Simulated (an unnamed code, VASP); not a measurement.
## Be9Al16S9N16 (BeS(110)/AlN(11-20) interface) in two plane-wave programs

One calculation is typed for both programs; each brings its own data sets and cutoff. How far apart do they land? The cell is taken from a series of runs on this material, whose earlier steps may have relaxed, scaled, displaced or heated it; both programs get it as it stands.

Program: the unnamed code. Level of theory: plane waves, with VASP 6.6.1 beside it; single point at PBEsol. Results are calculated unless marked as measured.

### 1. The structure

The cell holds 200 atoms: 36 Be, 36 S, 64 Al and 64 N. Its edges and angles: a = 14.184 Å, b = 14.184 Å, c = 13.884 Å, α = 90.0°, β = 90.0°, γ = 86.6°. Zinc-blende BeS(110), 3 repeat layers, 12 surface cells, strained +0.00 and +0.00 %; wurtzite AlN(11-20), 4 layers, 8 cells, -3.38 and -3.38 %; outer planes 2.83 A apart and 2.82 A at the second interface of the periodic stack; (so at first; earlier steps may have moved the atoms), displaced by a Gaussian of 0.02 A. The structure's axis is c.

### 2. VASP: single point, PBEsol

A single point gives forces, pressure and levels at one fixed geometry, so differences don't come from the geometry; what else differs is listed under the comparison.

Lines of VASP's logs that name or quote its potential files are left out.

The input, INCAR:

```
SYSTEM = Be9Al16S9N16
PREC = Accurate
ENCUT = 520
EDIFF = 1E-05
NELM = 100
ISMEAR = -1
SIGMA = 0.025
LREAL = Auto
ALGO = Fast
GGA = PS
NBANDS = 540
LORBIT = 11
LWAVE = .FALSE.
LCHARG = .FALSE.
ISIF = 2
```

The input, POSCAR:

```
Be9Al16S9N16
1.0
   14.1838000000      0.0000000000      0.0000000000
    0.8343400000     14.1592400000      0.0000000000
    0.0000000000      0.0000000000     13.8841100000
Be S Al N
36 36 64 64
Direct
    0.4148700000      0.9147000000      0.0029800000
    0.6268000000      0.8726800000      0.1240300000
    0.4170500000      0.9161300000      0.2484900000
    0.8346800000      0.8339700000      0.9982000000
    0.0437000000      0.7917100000      0.1250000000
    0.8332200000      0.8302400000      0.2473900000
    0.2502400000      0.7491900000      0.0001800000
    0.4593400000      0.7084700000      0.1212300000
    0.2495900000      0.7481100000      0.2467400000
    0.6665300000      0.6680300000      0.0009300000
    0.8724900000      0.6268900000      0.1253300000
    0.6679000000      0.6658100000      0.2453800000
    0.0842300000      0.5812900000      0.0001400000
    0.2930300000      0.5403000000      0.1270300000
    0.0821800000      0.5822400000      0.2484700000
    0.5019100000      0.4970000000      0.0013200000
    0.7088700000      0.4575200000      0.1250800000
    0.5012800000      0.4964600000      0.2479700000
    0.9179200000      0.4167500000      0.0016100000
    0.1272800000      0.3719600000      0.1231700000
    0.9151600000      0.4157300000      0.2473800000
    0.3338600000      0.3350200000      0.9991600000
    0.5398000000      0.2913600000      0.1231200000
    0.3350100000      0.3308100000      0.2481100000
    0.7508700000      0.2494200000      0.0008000000
    0.9565600000      0.2083700000      0.1241100000
    0.7513600000      0.2508700000      0.2483600000
    0.1666400000      0.1652500000      0.9995300000
    0.3764600000      0.1268700000      0.1217700000
    0.1665000000      0.1660300000      0.2489700000
[... 164 atom lines left out ...]
    0.5592800000      0.5607300000      0.5675200000
    0.5184400000      0.7684300000      0.5660400000
    0.6836900000      0.6883200000      0.6824200000
    0.6421900000      0.8952500000      0.6832300000
    0.5581100000      0.5614100000      0.7972800000
    0.5190600000      0.7691700000      0.7980300000
```

The input, KPOINTS:

```
Automatic mesh
0
Gamma
1 1 1
0 0 0
```

PAW data sets: Be, S, Al and N (PBE family, release 64).

Run with:

```sh
$ export OMP_NUM_THREADS=5
$ mpirun -np 1 vasp_gam
```

Numbers of over 12 decimals in the logs are rounded to 6 here.

Output:

```text
[banner, memory and clock lines left out]
running    1 mpi-ranks, on    1 nodes
[...]
Offloading initialized ...    1 GPUs detected
[...]
|                                                                             |
|               ----> ADVICE to this user running VASP <----                  |
|                                                                             |
|     You enforced a specific xc type in the INCAR file but a different       |
|     [... a line on the potential file left out ...]
|     I HOPE YOU KNOW WHAT YOU ARE DOING!                                     |
|                                                                             |

 LDA part: xc-table for (Slater+PW92), standard interpolation
 POSCAR, INCAR and KPOINTS ok, starting setup
[...]
entering main loop
       N       E                     dE             d eps       ncg     rms          rms(c)
DAV:   1     0.579643660319E+04    0.57964E+04   -0.40076E+05  1080   0.138E+03
DAV:   2    -0.640284599822E+03   -0.64367E+04   -0.60409E+04  1372   0.293E+02
DAV:   3    -0.145323968042E+04   -0.81296E+03   -0.79914E+03  1376   0.115E+02
DAV:   4    -0.148255514726E+04   -0.29315E+02   -0.29129E+02  1288   0.246E+01
[...]
RMM:  15    -0.127696953299E+04   -0.62856E-04   -0.79284E-04  1508   0.306E-02    0.442E-02
RMM:  16    -0.127696952876E+04    0.42332E-05   -0.12213E-04  1301   0.134E-02    0.134E-02
RMM:  17    -0.127696952975E+04   -0.98691E-06   -0.23978E-05   980   0.706E-03
   1 F= -.12769695E+04 E0= -.12769695E+04  d E =-.639520E-06
```

Parts of OUTCAR (step 2):

```text
  FREE ENERGIE OF THE ION-ELECTRON SYSTEM (eV)
  ---------------------------------------------------
  free  energy   TOTEN  =     -1276.9695297485 eV

  energy  without entropy=    -1276.9695291090  energy(sigma->0) =    -1276.96952943
```

The run ends at a pressure of -1.08 GPa, with forces up to 2.6 eV/Å.

[end of part 1 of 2]

[Lines on the potential files, build, host, timing and source positions are cut from VASP's logs without a mark.]

[Logs are printed without paths, hosts, clocks, repeated set-up lines and the standing remarks that a program may print on its own settings, such as how far it seeks lower states.]

[Hosts, paths, dates, database ids (printed as entryN), source tags and the programs' standing remarks are cut or masked in the printed files.]
